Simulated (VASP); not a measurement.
```
Yb
1.0
    0.00000     2.65898     2.65898
    2.65898     0.00000     2.65898
    2.65898     2.65898     0.00000
Yb
1
Direct
  0.00000   0.00000   0.00000
```

All values below come from revTPSS meta-GGA, VASP's PBE PAW potentials (set 64) (plane waves; VASP). Numerical set-up: 520 eV cut-off, 10×10×10 Γ-centred mesh, tetrahedra with Blöchl corrections, potentials Yb_2.

The 4f electrons are frozen in the core of the lanthanide potential, so the filled, non-magnetic 4f shell of divalent Yb is missing from the density of states. In the real metal it gives strong peaks shortly below the Fermi level.

Task: Tabulate the total density of states (states/eV per cell) against energy (eV; zero at the valence-band maximum or, without a gap, the Fermi level).

Result: 
```
E (eV)  DOS (states/eV)
------  ---------------
-9.97              0.00
-9.73              0.00
-9.50              0.00
-9.27              0.00
-9.03              0.00
-8.80              0.00
-8.57              0.00
-8.33              0.00
-8.10              0.00
-7.87              0.00
-7.75              0.00
-7.52              0.00
-7.28              0.00
-7.05              0.00
-6.82              0.00
-6.58              0.00
-6.35              0.00
-6.11              0.00
-5.88              0.00
-5.65              0.00
-5.41              0.00
-5.18              0.00
-4.95              0.01
-4.71              0.07
-4.48              0.11
-4.24              0.14
-4.01              0.17
-3.78              0.20
-3.54              0.22
-3.31              0.25
-3.19              0.27
-2.96              0.30
-2.73              0.33
-2.49              0.37
-2.26              0.42
-2.02              0.48
-1.79              0.56
-1.56              0.70
-1.32              0.68
-1.09              0.74
-0.86              0.76
-0.62              0.74
-0.39              0.68
-0.15              0.44
0.08               0.22
0.31               1.85
0.55               2.22
0.78               1.23
1.01               1.28
1.25               1.97
1.36               2.09
1.60               1.49
1.83               1.11
2.06               0.94
2.30               0.80
2.53               0.74
2.77               0.67
3.00               0.55
3.23               1.25
3.47               1.73
```
Within 2 eV below the Fermi level the largest weight inside VASP's projection spheres is Yb d, then Yb s.

The compound is Yb in the fcc structure. It was relaxed first, which changed the volume by -9 %.
